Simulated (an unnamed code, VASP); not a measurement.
# Cross-check of Mg16O15 (V_O-V_O (F2 centre)) between VASP and the unnamed code, part 2 of 2

Wanted: the spread between two codes on one cell, functional and k mesh. The cell is taken from a series of runs on this material, whose earlier steps may have relaxed, scaled, displaced or heated it; both programs get it as it stands.

VASP 6.6.1 and the unnamed code.

So far. Step 2 (VASP: single point, PBE): The run ends at a pressure of 0.52 GPa, with forces up to 0.015 eV/Å.

### 3. The unnamed code: single point, PBE

Level of this step: the unnamed code beside VASP: Kohn-Sham DFT, plane waves, PBE (unnamed code).

The unnamed code runs on its default PAW (the set named soft_2) files.

The same cell, functional, mesh and smearing now go to the unnamed code.

Contents of input.yaml:

```yaml
crystal:
  lattice:
    - [8.50738835, 0.0, 0.0]
    - [0.0, 8.50738835, 0.0]
    - [0.0, 0.0, 8.50738835]
  atoms:
    - { symbol: Mg, position: [-0.0002651268, -0.00051890549, 0.0004117367] }
    - { symbol: Mg, position: [-0.00189366072, 0.24938460004, 0.25030630732] }
    - { symbol: Mg, position: [0.2498067844, -0.00205012196, 0.2497082176] }
    - { symbol: Mg, position: [0.24979984056, 0.24878151356, -0.0011165936] }
    - { symbol: O, position: [-0.00079443382, -0.00107177774, 0.25022897095] }
    - { symbol: O, position: [-0.00079595558, 0.2493059105, -0.00013812236] }
    - { symbol: O, position: [0.24981270788, -0.00124860923, -0.00031275012] }
    - { symbol: Mg, position: [-0.00047653779, -0.00048065983, 0.50040049468] }
    - { symbol: Mg, position: [-0.00048135443, 0.24957292668, 0.75046046357] }
    - { symbol: Mg, position: [0.24980443048, -0.00110669785, 0.75108582939] }
    - { symbol: Mg, position: [0.24980121318, 0.24734205255, 0.50263272636] }
    - { symbol: O, position: [-3.672941e-05, -0.00036923842, 0.75034229801] }
    - { symbol: O, position: [-0.00070841772, 0.24925559305, 0.50071469739] }
    - { symbol: O, position: [0.24980922898, -0.00097247968, 0.50114004889] }
    - { symbol: O, position: [0.24979840868, 0.24882963663, 0.75096352208] }
    - { symbol: Mg, position: [-0.00047742807, 0.49947494891, 0.00044416568] }
    - { symbol: Mg, position: [-0.00047517797, 0.74952491987, 0.25049509478] }
    - { symbol: Mg_c, position: [0.24980391574, 0.50170129332, 0.24826244907] }
    - { symbol: Mg, position: [0.24980454514, 0.75015637521, -0.00018374011] }
    - { symbol: O, position: [-0.00069843894, 0.49979259068, 0.2501841623] }
    - { symbol: O, position: [-3.643967e-05, 0.74940879233, 0.00055717134] }
    - { symbol: O, position: [0.24981028088, 0.50022853191, -5.738819e-05] }
    - { symbol: O_f, position: [0.24980678274, 0.75002964643, 0.24975338332] }
    - { symbol: Mg, position: [-0.00188563856, 0.49966063472, 0.50058780329] }
    - { symbol: Mg, position: [-0.00027245235, 0.74956211765, 0.75048430696] }
    - { symbol: Mg, position: [0.24980302844, 0.5002752792, 0.752017115] }
    - { symbol: Mg_g, position: [0.24980270944, 0.75109372924, 0.50119521759] }
    - { symbol: O, position: [-0.00079277392, 0.49973760484, 0.75103784797] }
    - { symbol: O, position: [-0.0008045674, 0.75011256622, 0.50066359082] }
    - { symbol: O, position: [0.2498026957, 0.75031375206, 0.75122864959] }
    - { symbol: Mg, position: [0.49987375473, -0.00051749504, 0.00041122911] }
    - { symbol: Mg, position: [0.50149305208, 0.24938584057, 0.25030169005] }
    - { symbol: Mg, position: [0.7498024901, -0.00091180308, 0.25030626452] }
    - { symbol: Mg, position: [0.74979916456, 0.24938284035, 1.621753e-05] }
    - { symbol: O, position: [0.50041105711, -0.00107329346, 0.25023028158] }
    - { symbol: O, position: [0.50040371824, 0.24930396585, -0.0001415373] }
    - { symbol: O_a, position: [0.74980382112, -0.00047258358, 0.00044991311] }
    - { symbol: O, position: [0.74980344236, 0.24963805283, 0.25055620829] }
    - { symbol: Mg, position: [0.50008918123, -0.00048150507, 0.50039621537] }
    - { symbol: Mg, position: [0.50007773698, 0.24957492927, 0.750458704] }
    - { symbol: Mg_b, position: [0.74980172674, -0.00047623046, 0.75045145277] }
    - { symbol: Mg, position: [0.74980157079, 0.24919097693, 0.50078318218] }
    - { symbol: O, position: [0.49964449558, -0.00036662684, 0.75033992211] }
    - { symbol: O, position: [0.50030706172, 0.24925536023, 0.50071063132] }
    - { symbol: O, position: [0.74980459327, -0.00021794491, 0.50026879223] }
    - { symbol: O, position: [0.74980259267, 0.24970366863, 0.75019296818] }
    - { symbol: Mg, position: [0.50008602926, 0.49947393473, 0.00044417701] }
    - { symbol: Mg, position: [0.5000863829, 0.74952685718, 0.25049591994] }
    - { symbol: Mg, position: [0.74980523137, 0.4998663992, 0.25011279112] }
    - { symbol: Mg, position: [0.74980181676, 0.74952341775, 0.00044852254] }
    - { symbol: O_d, position: [0.50031950971, 0.49979584091, 0.25017303952] }
    - { symbol: O, position: [0.49964855367, 0.74941136062, 0.00055621355] }
    - { symbol: O, position: [0.74980934069, 0.49934546542, 0.0007005808] }
    - { symbol: O, position: [0.74980730876, 0.74926822815, 0.2506259506] }
    - { symbol: Mg_e, position: [0.50149318841, 0.49966211662, 0.50058576199] }
    - { symbol: Mg, position: [0.49987559322, 0.74955749898, 0.75048163139] }
    - { symbol: Mg, position: [0.74980167066, 0.49966668015, 0.75088069481] }
    - { symbol: Mg, position: [0.7498011209, 0.74996024909, 0.50059168604] }
    - { symbol: O, position: [0.50040193754, 0.49973957047, 0.75103851339] }
    - { symbol: O, position: [0.50040872197, 0.75011903863, 0.50065912529] }
    - { symbol: O, position: [0.74980654309, 0.4994192815, 0.50034396146] }
    - { symbol: O, position: [0.74980153269, 0.74952107237, 0.75044756534] }
basis:
  ecutwfc: 420
  xc_grid: 2
hamiltonian:
  xc: pbe
kpoints:
  mp_grid: { grid: [1, 1, 1] }
scf:
  occupations: { method: fermi_dirac, width: 0.01 }
  max_iter: 80
output:
  forces: true
  eigenvalues: true
  core_levels:
    shells:
      O_a: "1s"
      Mg_b: "1s"
      Mg_c: "1s"
      O_d: "1s"
      Mg_e: "1s"
      O_f: "1s"
      Mg_g: "1s"
    eps_inf: 3.24
```

On the command line:

```sh
$ dft run input.yaml --threads 4 --pin off --max-ram 9420MiB --backend cpu --events-out ev --progress --plain --runs-dir out
```

Numbers of over 12 decimals in the logs are rounded to 6 here.

Log:

```text
Engine: dft, aarch64-unknown-linux-gnu
Pseudopotentials: kind: paw
Pseudopotential: Mg, paw, valence charge 10, recommended cutoff 420 eV (normal), Mg.paw
Pseudopotential: O, paw, valence charge 6, recommended cutoff 420 eV (normal), O.paw
Functional definition: PBE
  parameter kappa = 0.804
  parameter beta = 0.066725
  exchange = pbe_x(kappa = kappa, mu = beta*pi^2/3)
  correlation = pbe_c(beta = beta)
Crystal: 62 atoms, lattice volume = 615.728 Å³
Basis set: ecut = 420 eV, 12053 PW (Γ), exchange–correlation on 120×120×120 points (8 copies of the dense FFT grid, shifted against one another)
Bands: 312, of which v1, the nominal top of the filled ones, is band 250 counted from 1 (249 counted from 0)
Symmetry: 1 space group operations
Space group: P1 (ITA 1), of the structure as read, at distance tolerance 8.5e-5 Å
k-points: 1
Non-local potential: Mg, projectors of the file, l = 0: 3, l = 1: 2, l = 2: 1
Non-local potential: O, projectors of the file, l = 0: 2, l = 1: 2, l = 2: 1
PAW form: soft (Blöchl's): semilocal exchange-correlation on the pseudo side does not see the compensation charge
PAW one-centre angular grid: Mg, 110 points (default); XC on 64 Gauss nodes
PAW one-centre angular grid: O, 110 points (default); XC on 64 Gauss nodes
Initial density: superposition of atomic densities (neutral atoms: chi_scale 0, normalization atom), corrected by the library's trained network
Initial wavefunctions: pseudopotential atomic-orbital guess
Functional: x = pbe(κ = 0.804, μ = 0.219515), c = pbe(β = 0.066725)
SCF iter   1: F=—  HF=-78669.258973 eV  |F-HF|=—  |Δ(HF+E_count)|=         —  Δρ=3.04e-3  dr2=8.56e-2  ethr=1.77e-3  ⟨swp⟩=6.0  Hψ=1325  notcnv=0  defer=6
preconditioner: auto → Resta (q_TF=auto, 2.635 Å⁻¹)  ε∞=3.4  [insulator: Δε(μ)=2.226 eV  Ē_g=15.221 eV  σ=0.010 eV  W_gap=1.00  n_scr=178 (ndim 8)  ℏωp=23.4 eV  f_vac=0.000  D(μ)=0.00/eV (n_scr^D=0)  ε∞_Penn≈3.4]
SCF iter   2: F=—  HF=-78669.241293 eV  |F-HF|=—  |Δ(HF+E_count)|=   1.77e-2  Δρ=1.46e-3  dr2=2.58e-2  ethr=1.71e-5  ⟨swp⟩=2.0  Hψ=366  notcnv=0  defer=57
SCF iter   3: F=—  HF=-78669.233831 eV  |F-HF|=—  |Δ(HF+E_count)|=   7.46e-3  Δρ=3.09e-4  dr2=1.03e-3  ethr=5.16e-6  ⟨swp⟩=3.0  Hψ=355  notcnv=0  defer=57
SCF iter   4: F=—  HF=-78669.233489 eV  |F-HF|=—  |Δ(HF+E_count)|=   3.42e-4  Δρ=7.19e-5  dr2=3.85e-5  ethr=2.07e-7  ⟨swp⟩=2.0  Hψ=380  notcnv=0  defer=57
SCF iter   5: F=—  HF=-78669.221350 eV  |F-HF|=—  |Δ(HF+E_count)|=   1.21e-2  Δρ=4.14e-5  dr2=6.23e-6  ethr=7.70e-9  ⟨swp⟩=2.0  Hψ=505  notcnv=0  defer=57
SCF iter   6: F=—  HF=-78669.221350 eV  |F-HF|=—  |Δ(HF+E_count)|=   4.55e-7  Δρ=8.48e-6  dr2=3.29e-7  ethr=1.25e-9  ⟨swp⟩=2.0  Hψ=495  notcnv=0  defer=57
SCF iter   7: F=-78669.221351 eV  HF=-78669.221351 eV  |F-HF|=7.16e-9  |Δ(HF+E_count)|=   1.86e-7  Δρ=1.64e-6  dr2=2.03e-8  ethr=2.00e-11  ⟨swp⟩=11.0  Hψ=1658  notcnv=0
SCF 1 converged in 7 iterations: F = -78669.221351 eV  dr2 = 2.03e-8
  greatest PAW one-centre occupation: 1.000 electrons in one spin orbital (limit 2), on the Mg atom at site 48 (counted from 0), in its partial waves of l = 0
── core hole 1/7: 1s of Mg_c 17 ──
── 1s of Mg_c 17: 1290.804 eV over the cell without the hole, in 10 iterations ──
── core hole 2/7: 1s of O_f 22 ──
── 1s of O_f 22: 519.230 eV over the cell without the hole, in 12 iterations ──
── core hole 3/7: 1s of Mg_g 26 ──
── 1s of Mg_g 26: 1290.943 eV over the cell without the hole, in 10 iterations ──
── core hole 4/7: 1s of O_a 36 ──
── 1s of O_a 36: 519.237 eV over the cell without the hole, in 11 iterations ──
── core hole 5/7: 1s of Mg_b 40 ──
── 1s of Mg_b 40: 1291.285 eV over the cell without the hole, in 10 iterations ──
── core hole 6/7: 1s of O_d 50 ──
── 1s of O_d 50: 519.177 eV over the cell without the hole, in 11 iterations ──
── core hole 7/7: 1s of Mg_e 54 ──
── 1s of Mg_e 54: 1290.993 eV over the cell without the hole, in 10 iterations ──
SCF converged after 7 iterations
Free energy (F): -78669.221351 eV
Harris-Foulkes:  -78669.221351 eV  (|F-HF|=7.16e-9)
Internal energy: -78669.221351 eV  (E = F + TS)
E sigma→0 (E₀):  -78669.221351 eV
Fermi energy:    11.491401 eV
--- Per-component energies (eV) ---
  E_band       = -9687.219161
  E_kinetic    = 7804.800168
  E_local      = -52569.658290  (includes V_loc(G=0)·N_el)
  E_nonlocal   = 4474.259432
  E_hartree    = 18327.498436
  E_xc         = -3209.468116
  E_vxc        = -4112.937042  (∫ρ·V_xc dr)
  E_paw        = -14088.327480  (= ΣΔE_a)
  E_vpaw       = -1938.759724  (= ΣTr[D̂ρ^β])
  E_aug_tail   = 0.074130  (compensation charges beyond the density's cutoff)
  E_ewald      = -39408.399630
  E_smearing   = -0.000000  (= −TS)
  E_closure    = -0.000000  (closes the sum)
  Σ components = -78669.221351   (vs F -78669.221351, Δ=0.00e0)
--- Forces (eV/Å), atoms counted from 1 ---
  atom   1  Mg       0.00002921     0.00007326     0.00008865
[...]
atom   4  Mg       0.00022720    -0.00019977     0.00021146
  atom   5  O       -0.00062061    -0.00025516     0.00027114
  atom   6  O       -0.00058739     0.00013555    -0.00070917
  atom   7  O       -0.00070314    -0.00044202    -0.00107208
  atom   8  Mg       0.00002235    -0.00002862    -0.00012611
  atom   9  Mg       0.00028238    -0.00008013    -0.00032919
  atom  10  Mg       0.00012507    -0.00016030     0.00015915
  atom  11  Mg       0.00008768     0.00080660    -0.00086445
  atom  12  O       -0.00025367     0.00012462    -0.00003374
  atom  13  O        0.00011008    -0.00031676     0.00047750
  atom  14  O       -0.00052900    -0.00062848     0.00048786
  atom  15  O        0.00025185    -0.00018643    -0.00062922
  atom  16  Mg       0.00026550     0.00010453    -0.00020691
  atom  17  Mg       0.00008690     0.00033503     0.00017030
  atom  18  Mg_c     0.00020234    -0.00045623     0.00098049
  atom  19  Mg       0.00018392     0.00039713    -0.00010236
  atom  20  O       -0.00054498     0.00015719    -0.00058178
  atom  21  O       -0.00027074     0.00043240    -0.00010647
  atom  22  O       -0.00049099    -0.00047851     0.00002004
  atom  23  O_f     -0.00016953    -0.00034901     0.00010495
  atom  24  Mg       0.00028563    -0.00001874    -0.00005647
  atom  25  Mg       0.00032068     0.00000481     0.00026642
  atom  26  Mg      -0.00010326    -0.00023392     0.00001372
  atom  27  Mg_g     0.00004683     0.00003957    -0.00016532
  atom  28  O       -0.00064442     0.00029904     0.00071729
  atom  29  O        0.00034221     0.00086931     0.00025809
[...]
atom  37  O_a      0.00010537    -0.00012838     0.00006471
[...]
atom  41  Mg_b    -0.00005015     0.00009112    -0.00003990
[...]
atom  51  O_d     -0.00018634    -0.00000105     0.00026700
[...]
atom  54  O       -0.00010892    -0.00013484    -0.00010410
  atom  55  Mg_e    -0.00031903    -0.00016170    -0.00029015
  atom  56  Mg      -0.00016126     0.00062630     0.00050105
  atom  57  Mg       0.00027455    -0.00008229    -0.00013644
  atom  58  Mg       0.00030716    -0.00031742    -0.00016279
  atom  59  O        0.00049886     0.00008558     0.00048641
  atom  60  O        0.00008553     0.00012676     0.00053552
  atom  61  O       -0.00042486    -0.00031993    -0.00034618
  atom  62  O        0.00007384     0.00007622    -0.00012180
  max |Σ_I F_I| component: 2.92e-4 eV/Å
--- Band table (eV) ---
  k-point 0: bands = [... 246 lower, 7.4237, 7.4500, 9.1388, 10.4422, 12.5406, 13.6513, 13.7178, 13.9298, ... 58 higher]
--- Core levels from the valence top (the input states a gap; a hole's nearest image at 8.5 Å) ---
  the holes have spin, beside a run without
  atom         alike  shell      binding/eV   shift/eV difference/eV images/eV   SCF
  Mg_c 17          1     1s        1301.929     +0.000      1290.804    +0.741    10
  O_f 22           1     1s         530.376     +0.000       519.230    +0.741    12
  Mg_g 26          1     1s        1302.084     +0.155      1290.943    +0.741    10
  O_a 36           1     1s         530.408     +0.032       519.237    +0.741    11
  Mg_b 40          1     1s        1302.463     +0.533      1291.285    +0.741    10
  O_d 50           1     1s         530.310     -0.066       519.177    +0.741    11
  Mg_e 54          1     1s        1302.134     +0.205      1290.993    +0.741    10
  the dataset of Mg_c with a 1s hole: scattering error 0.005 eV (0.000 eV in the local channel); free atom: scalar-relativistic, large and small components
  the dataset of O_f with a 1s hole: scattering error 0.001 eV (0.001 eV in the local channel); free atom: scalar-relativistic, large and small components
  the dataset of Mg_g with a 1s hole: scattering error 0.005 eV (0.000 eV in the local channel); free atom: scalar-relativistic, large and small components
  the dataset of O_a with a 1s hole: scattering error 0.001 eV (0.001 eV in the local channel); free atom: scalar-relativistic, large and small components
  the dataset of Mg_b with a 1s hole: scattering error 0.005 eV (0.000 eV in the local channel); free atom: scalar-relativistic, large and small components
  the dataset of O_d with a 1s hole: scattering error 0.001 eV (0.001 eV in the local channel); free atom: scalar-relativistic, large and small components
  the dataset of Mg_e with a 1s hole: scattering error 0.005 eV (0.000 eV in the local channel); free atom: scalar-relativistic, large and small components
  O_a 36 1s: no_plateau
  the highest filled level without a hole stands at 10.4422 eV, at the point (0.0000, 0.0000, 0.0000)
  Mg_c 17 1s: the alignment adds -0.0579 eV (standard deviation 0.0516 over 35 far atoms)
  O_f 22 1s: the alignment adds -0.0381 eV (standard deviation 0.0465 over 36 far atoms)
  Mg_g 26 1s: the alignment adds -0.0418 eV (standard deviation 0.0574 over 35 far atoms)
  O_a 36 1s: the alignment adds -0.0129 eV (standard deviation 0.0334 over 35 far atoms)
  Mg_b 40 1s: the alignment adds -0.0055 eV (standard deviation 0.0528 over 35 far atoms)
  O_d 50 1s: the alignment adds -0.0503 eV (standard deviation 0.0470 over 37 far atoms)
  Mg_e 54 1s: the alignment adds -0.0424 eV (standard deviation 0.0546 over 36 far atoms)
  a level is its difference with the images' term at an eps_inf of 3.24, the alignment and the highest filled level
```

Run time: 96 s. Hardware: 4 threads of Arm Neoverse V1, shared host; peak memory 1.3 GiB.

### 4. Side by side

Known differences besides the potentials themselves: the data sets hold 500 valence electrons in the unnamed code (on its default PAW (the set named soft_2) files) and 244 in VASP; the cutoff is 420 eV in the unnamed code and 520 eV in VASP (PREC = Accurate, projectors in real space). Total energies have different zeros and are not compared.

The two programs side by side:

```tsv
quantity	unnamed code	VASP	difference
gap on the k mesh (eV)	2.098	2.100	-0.001
```

The largest component of a force difference here is 12 meV/Å. A gap on the mesh is an upper bound, since the band edges may lie between its points.

### 5. Results

- difference in gap on the k mesh (single point, PBE): -0.0014 eV

**Reading.** The difference in gap on the k mesh is -0.0014 eV (single point, PBE), within the 0.08 eV picked in this series as the mark of a large difference. The data sets hold unlike numbers of valence electrons (500 in the unnamed code and 244 in VASP), so part of the differences may come from the potentials. How closely two codes agree says nothing of how well the functional describes the real material.

[Lines on the potential files, build, host, timing and source positions are cut from VASP's logs without a mark.]

[Logs are printed without paths, hosts, clocks, repeated set-up lines and the standing remarks that a program may print on its own settings, such as how far it seeks lower states.]

[Hosts, paths, dates, database ids (printed as entryN), source tags and the programs' standing remarks are cut or masked in the printed files.]

[VASP runs that did not converge can be left out without a line of their own.]
